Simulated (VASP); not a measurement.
# NbWS4 (Pmma) in VASP: relaxation of cell and atoms with PBE

Aim: the relaxation of cell and atoms of NbWS4 with PBE.

All numbers are computed with VASP 6.6.1; they aren't measurements. Logs are shortened: lines on timing, memory, paths and dates and some standing lists are left out, and cuts for length are marked.

## 1. The structure

It takes space group Pmma (No. 51, orthorhombic). Conventional cell: a = 13.411 Å, b = 3.279 Å, c = 5.660 Å, α = 90.00°, β = 90.00°, γ = 90.00°. Nb (site symmetry mm2) is surrounded by 6 S at 2.46 to 2.49 Å. W (site symmetry mm2) is surrounded by 6 S at 2.42 to 2.43 Å. Around S (site symmetry m) lie 2 W at 2.43 Å and 1 Nb at 2.49 Å. S (site symmetry m) is surrounded by 1 W at 2.42 Å and 2 Nb at 2.46 Å.

The cell was built by a generator and needn't be a form met in nature.

## 2. Relaxation of cell and atoms, PBE

INCAR reads:

```
SYSTEM = NbWS4
PREC = Accurate ; ENCUT = 520
EDIFF = 1E-6 ; ISMEAR = 0
SIGMA = 0.1 ; LREAL = .FALSE.
LASPH = .TRUE. ; NELM = 120
ALGO = Normal ; ISIF = 3
LWAVE = .FALSE. ; LCHARG = .FALSE.
GGA = PE ; IBRION = 2
NSW = 90 ; EDIFFG = -0.01
KPAR = 8
```

KPOINTS reads:

```
Automatic mesh
0
G
  4 8 5
  0 0 0
```

POSCAR reads:

```
NbWS4
1.0
   13.4110000000      0.0000000000      0.0000000000
    0.0000000000      3.2790000000      0.0000000000
    0.0000000000      0.0000000000      5.6600000000
Nb W S
2 2 8
Direct
    0.2500000000      0.0000000000      0.6738515900
    0.7500000000      0.0000000000      0.3261484100
    0.2500000000      0.5000000000      0.1623674900
    0.7500000000      0.5000000000      0.8376325100
    0.3645328500      0.0000000000      0.3273851600
    0.1354671500      0.0000000000      0.3273851600
    0.3675154700      0.5000000000      0.8374558300
    0.1324845300      0.5000000000      0.8374558300
    0.8645328500      0.0000000000      0.6726148400
    0.6354671500      0.0000000000      0.6726148400
    0.8675154700      0.5000000000      0.1625441700
    0.6324845300      0.5000000000      0.1625441700
```

Potentials or basis: VASP PAW PBE potentials, release 64 (Nb_sv, W_sv, S).

The run is started by

```sh
$ cat potpaw_PBE.64/Nb_sv/POTCAR potpaw_PBE.64/W_sv/POTCAR potpaw_PBE.64/S/POTCAR > POTCAR
$ mpirun -np 8 vasp_std > vasp.out
```

OUTCAR:

```text
SYSTEM = NbWS4
   PREC = Accurate
   ENCUT = 520
   EDIFF = 1E-6
   ISMEAR = 0
   LREAL = .FALSE.
   LASPH = .TRUE.
   NELM = 120
   ISIF = 3
   GGA = PE
   IBRION = 2
   NSW = 90
   EDIFFG = -0.01

 ion  position               nearest neighbor table
   1  0.250  0.000  0.674-   7 2.46   8 2.46   7 2.46   8 2.46   5 2.49   6 2.49   3 3.21   3 3.21

   2  0.750  0.000  0.326-  11 2.46  12 2.46  11 2.46  12 2.46   9 2.49  10 2.49   4 3.21   4 3.21

   3  0.250  0.500  0.162-   7 2.42   8 2.42   5 2.43   6 2.43   5 2.43   6 2.43   1 3.21   1 3.21

   4  0.750  0.500  0.838-  11 2.42  12 2.42   9 2.43  10 2.43   9 2.43  10 2.43   2 3.21   2 3.21

   5  0.365  0.000  0.327-   3 2.43   3 2.43   1 2.49
   6  0.135  0.000  0.327-   3 2.43   3 2.43   1 2.49
   7  0.368  0.500  0.837-   3 2.42   1 2.46   1 2.46
   8  0.132  0.500  0.837-   3 2.42   1 2.46   1 2.46
   9  0.865  0.000  0.673-   4 2.43   4 2.43   2 2.49
  10  0.635  0.000  0.673-   4 2.43   4 2.43   2 2.49
  11  0.868  0.500  0.163-   4 2.42   2 2.46   2 2.46
  12  0.632  0.500  0.163-   4 2.42   2 2.46   2 2.46

  LATTYP: Found a simple orthorhombic cell.
 ALAT       =     3.2790000000
 B/A-ratio  =     1.7261360171
 C/A-ratio  =     4.0899664532

  Lattice vectors:

 A1 = (   0.0000000000,   3.2790000000,   0.0000000000)
 A2 = (   0.0000000000,   0.0000000000,   5.6600000000)
 A3 = (  13.4110000000,   0.0000000000,   0.0000000000)

Analysis of symmetry for initial positions (statically):
=====================================================================
 Subroutine PRICEL returns:
 Original cell was already a primitive cell.

 Routine SETGRP: Setting up the symmetry group for a
 simple orthorhombic supercell.

 Subroutine GETGRP returns: Found  8 space group operations
 (whereof  4 operations were pure point group operations)
 out of a pool of  8 trial point group operations.

The static configuration has the point symmetry C_2h.
 The point group associated with its full space group is D_2h.

Analysis of symmetry for dynamics (positions and initial velocities):
=====================================================================
 Subroutine PRICEL returns:
 Original cell was already a primitive cell.

 Routine SETGRP: Setting up the symmetry group for a
 simple orthorhombic supercell.

 Subroutine GETGRP returns: Found  8 space group operations
 (whereof  4 operations were pure point group operations)
 out of a pool of  8 trial point group operations.

The dynamic configuration has the point symmetry C_2h.
 The point group associated with its full space group is D_2h.

[... 129 lines left out ...]
   NELECT =     102.0000    total number of electrons
   NUPDOWN=      -1.0000    fix difference up-down
   EMIN   =  10.00;   EMAX   =-10.00  energy-range for DOS
   EFERMI =   0.00;   METHOD = LEGACY
   ISMEAR =     0;   SIGMA  =   0.10  broadening in eV -4-tet -1-fermi 0-gaus
   EFERMI_NEDOS =   21; number of points for ismear=-14 and -15
   IALGO  =     38    algorithm
   IMIX   =      4    mixing-type and parameters
     AMIX     =   0.40;   BMIX     =  1.00
     AMIX_MAG =   1.60;   BMIX_MAG =  1.00
  volume/ion in A,a.u.               =      20.74       139.97
  Fermi-wavevector in a.u.,A,eV,Ry     =   1.216005  2.297915 20.118488  1.478667
  Thomas-Fermi vector in A             =   2.351373
   LORBIT       =      0    0 simple, 1 ext, 2 COOP (PROOUT), +10 PAW based schemes
   GGA     = PE    functional components
   LHFCALC =     F    Hartree Fock is set to
   AEXX    =    0.0000 exact exchange contribution
   IVDW    =     0    specifies the selected vdW correction
   LEPSILON=     F    determine dielectric tensor
   LRPA    =     F    only Hartree local field effects (RPA)
 conjugate gradient relaxation of ions
 non-spin polarized calculation
 Gauss-broadening in eV      SIGMA  =   0.10
  energy-cutoff  :      520.00
  volume of cell :      248.90
 maximum number of plane-waves:      6768
 NGX is ok and might be reduce to   100
   NGX = 49   NGY = 13   NGZ = 21

--------------------------------------- Ionic step        1  -------------------------------------------

 number of electron     101.9999998 magnetization

 Free energy of the ion-electron system (eV)
  ---------------------------------------------------
  ext. energy  EPLUGINS =         0.00000000
  ---------------------------------------------------
  free energy    TOTEN  =       -90.55753227 eV

  energy without entropy =      -90.52485349  energy(sigma->0) =      -90.54119288

------------------------ aborting loop because EDIFF is reached ----------------------------------------

  FORCE on cell =-STRESS in cart. coord.  units (eV):
  Direction    XX          YY          ZZ          XY          YZ          ZX
  --------------------------------------------------------------------------------------
  -------------------------------------------------------------------------------------
  Total        0.0050260     -0.1489320      0.7642934      0.0000000      0.0000000     -0.0000000
  in kB        0.0323532     -0.9586932      4.9198480      0.0000000      0.0000000     -0.0000000
  external PRESSURE =       1.3311694 kB  Pullay stress =       0.0000000 kB
[... 309 lines left out ...]
--------------------------------------- Ionic step        8  -------------------------------------------

 number of electron     102.0000000 magnetization

 Free energy of the ion-electron system (eV)
  ---------------------------------------------------
  ext. energy  EPLUGINS =         0.00000000
  ---------------------------------------------------
  free energy    TOTEN  =       -90.56299167 eV

  energy without entropy =      -90.53074153  energy(sigma->0) =      -90.54686660

 E-fermi :   5.1659     XC(G=0):  -9.9171

 val. band max:        5.1557003838   @ k =   0.0000   0.2500   0.2000
 cond. band min:       5.1717623755   @ k =   0.0000   0.0000   0.4000
 fundamental gap:      0.0160619917
 Fermi energy:         5.1658527532

 k-point     1 :       0.0000    0.0000    0.0000
  band No.  band energies     occupation
      1     -68.9386      2.00000
      2     -68.9386      2.00000
      3     -49.5929      2.00000
      4     -49.5929      2.00000
      5     -33.1725      2.00000
      6     -33.1725      2.00000
[... 1525 lines left out ...]
     60       8.4541      0.00000
     61       8.6789      0.00000

 [... further k-points ...]

------------------------ aborting loop because EDIFF is reached ----------------------------------------

  FORCE on cell =-STRESS in cart. coord.  units (eV):
  Direction    XX          YY          ZZ          XY          YZ          ZX
  --------------------------------------------------------------------------------------
  -------------------------------------------------------------------------------------
  Total        0.0301510      0.0727209     -0.0349054      0.0000000      0.0000000     -0.0000000
  in kB        0.1937436      0.4672881     -0.2242943      0.0000000      0.0000000     -0.0000000
  external PRESSURE =       0.1455791 kB  Pullay stress =       0.0000000 kB
[... 27 lines left out ...]
  FREE ENERGIE OF THE ION-ELECTRON SYSTEM (eV)
  ---------------------------------------------------
  free  energy   TOTEN  =       -90.5629916730 eV

  energy  without entropy=      -90.5307415269  energy(sigma->0) =      -90.54686660

 reached required accuracy - stopping structural energy minimisation
```

OSZICAR:

```text
N       E                     dE             d eps       ncg     rms          rms(c)
DAV:   1     0.106883246163E+04    0.10688E+04   -0.53644E+04  5906   0.161E+03
DAV:   2     0.493323185814E+01   -0.10639E+04   -0.10379E+04  6953   0.503E+02
DAV:   3    -0.902622559420E+02   -0.95195E+02   -0.93187E+02  8084   0.136E+02
DAV:   4    -0.965754013967E+02   -0.63131E+01   -0.62756E+01  8991   0.345E+01
[... 69 lines left out ...]
DAV:   1    -0.905629564438E+02   -0.70258E-04   -0.14732E-02  5535   0.695E-01    0.803E-02
DAV:   2    -0.905630081877E+02   -0.51744E-04   -0.16496E-03  6768   0.225E-01    0.389E-02
DAV:   3    -0.905629991287E+02    0.90590E-05   -0.84696E-05  7680   0.450E-02    0.223E-02
DAV:   4    -0.905629921414E+02    0.69873E-05   -0.17819E-05  7143   0.183E-02    0.102E-02
DAV:   5    -0.905629916730E+02    0.46840E-06   -0.42146E-06  5723   0.972E-03
   8 F= -.90562992E+02 E0= -.90546867E+02  d E =-.106024E-03
```

CONTCAR:

```text
NbWS4
   1.00000000000000
    13.4164554986741056    0.0000000000000000    0.0000000000000000
     0.0000000000000000    3.2706343306344774    0.0000000000000000
     0.0000000000000000    0.0000000000000000    5.6821876924624108
  Nb              W               S
     2     2     8
Direct
     0.2500000000000000    1.0000000000000000    0.6715458500124639
     0.7500000000000000    0.0000000000000000    0.3284541499875360
     0.2500000000000000    0.5000000000000000    0.1625038537053983
     0.7500000000000000    0.5000000000000000    0.8374961462946017
     0.3646483596546857    1.0000000000000000    0.3276981855764921
     0.1353516403453142    1.0000000000000000    0.3276981855764921
     0.3671775597754466    0.5000000000000000    0.8382192354956992
     0.1328224402245534    0.5000000000000000    0.8382192354956992
     0.8646483596546858    1.0000000000000000    0.6723018144235080
     0.6353516403453142    0.0000000000000000    0.6723018144235080
     0.8671775597754467    0.5000000000000000    0.1617807645043007
     0.6328224402245533    0.5000000000000000    0.1617807645043007

  0.00000000E+00  0.00000000E+00  0.00000000E+00
  0.00000000E+00  0.00000000E+00  0.00000000E+00
  0.00000000E+00  0.00000000E+00  0.00000000E+00
  0.00000000E+00  0.00000000E+00  0.00000000E+00
  0.00000000E+00  0.00000000E+00  0.00000000E+00
  0.00000000E+00  0.00000000E+00  0.00000000E+00
  0.00000000E+00  0.00000000E+00  0.00000000E+00
  0.00000000E+00  0.00000000E+00  0.00000000E+00
  0.00000000E+00  0.00000000E+00  0.00000000E+00
  0.00000000E+00  0.00000000E+00  0.00000000E+00
  0.00000000E+00  0.00000000E+00  0.00000000E+00
  0.00000000E+00  0.00000000E+00  0.00000000E+00
```

Wall time 5 min (8 MPI ranks of Intel Xeon 6975P-C (Granite Rapids), shared host); peak memory 0.7 GiB.

What came out:

| Property | Result |
| --- | --- |
| Free energy | -90.5630 eV |
| Relaxed volume | 20.78 Å³/atom |
| Relaxed cell | a = 13.416 Å, b = 3.271 Å, c = 5.682 Å, α = 90.00°, β = 90.00°, γ = 90.00° |
| Space group after relaxing (to 0.05 Å) | Pmma (No. 51) |
| Energy gained by relaxing | 0.5 meV/atom |
| Ionic steps | 8 |
| Pressure after relaxing | 0.0 GPa |
| Largest force after relaxing | 0.009 eV/Å |
| Band gap on the k mesh | none (metal or under the smearing width) |

Forces in eV/Å, atoms in the order of the input:
```
Nb   0.000  0.000 -0.007
Nb   0.000  0.000  0.007
W    0.000  0.000  0.009
W    0.000  0.000 -0.009
S   -0.005  0.000 -0.001
S    0.005  0.000 -0.001
S   -0.008  0.000  0.001
S    0.008  0.000  0.001
S   -0.005  0.000  0.001
S    0.005  0.000  0.001
S   -0.008  0.000 -0.001
S    0.008  0.000 -0.001
```

The path:
| step | energy change (eV) | largest force (eV/Å) | pressure (GPa) | volume (Å³) |
| --- | --- | --- | --- | --- |
| 1 | 0.0000 | 0.2175 | 0.13 | 248.90 |
| 2 | -0.0045 | 0.0517 | -0.15 | 249.52 |
| 3 | -0.0045 | 0.0533 | -0.16 | 249.55 |
| 4 | -0.0048 | 0.0555 | 0.25 | 248.92 |
| 5 | -0.0051 | 0.0347 | 0.08 | 249.18 |
| 6 | -0.0054 | 0.0175 | -0.01 | 249.35 |
| 7 | -0.0054 | 0.0165 | -0.01 | 249.34 |
| 8 | -0.0055 | 0.0089 | 0.01 | 249.34 |

Final structure:
```yaml
crystal:
  lattice:
    - [13.41646, 0.00000, 0.00000]
    - [0.00000, 3.27063, 0.00000]
    - [0.00000, 0.00000, 5.68219]
  atoms:
    - { symbol: Nb, position: [0.25000, 0.00000, 0.67155] }
    - { symbol: Nb, position: [0.75000, 0.00000, 0.32845] }
    - { symbol: W, position: [0.25000, 0.50000, 0.16250] }
    - { symbol: W, position: [0.75000, 0.50000, 0.83750] }
    - { symbol: S, position: [0.36465, 0.00000, 0.32770] }
    - { symbol: S, position: [0.13535, 0.00000, 0.32770] }
    - { symbol: S, position: [0.36718, 0.50000, 0.83822] }
    - { symbol: S, position: [0.13282, 0.50000, 0.83822] }
    - { symbol: S, position: [0.86465, 0.00000, 0.67230] }
    - { symbol: S, position: [0.63535, 0.00000, 0.67230] }
    - { symbol: S, position: [0.86718, 0.50000, 0.16178] }
    - { symbol: S, position: [0.63282, 0.50000, 0.16178] }
```

Caveat: this functional lacks dispersion, which binds the layers, so the pressure and a relaxed spacing across them are unreliable.
